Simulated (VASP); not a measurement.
A 71-atom supercell of AlN (wurtzite) holds Ti on the Al site with a neighbouring N vacancy in charge state +1. It is relaxed twice with PBE, for total moments of 1 and 3 μB. The energies are then computed at these fixed geometries, with the moment held, with HSE06 screened hybrid, VASP's PBE PAW potentials (set 64) (plane waves; VASP). Numerical set-up: PREC = Normal, LREAL = Auto, ISYM = 0, NELECT = 283.0, EDIFF = 1E-5, 400 eV cut-off, 1×1×1 Γ-centred mesh, Gaussian smearing of 0.050 eV, potentials Al N Ti.

The cell is charged, with a uniform compensating background. The supercell is sampled at Γ alone, which is coarse: total energies, pressure and levels can be off, energies of defects by several tenths of an eV.

Q: Which spin state lies lower, and by how much?

A: The state with 1 μB lies lower, by 1.73 eV.

The cell is a supercell with a defect, built from AlN (wurtzite). The cell's shape and the atomic positions come from PBE, not HSE06.
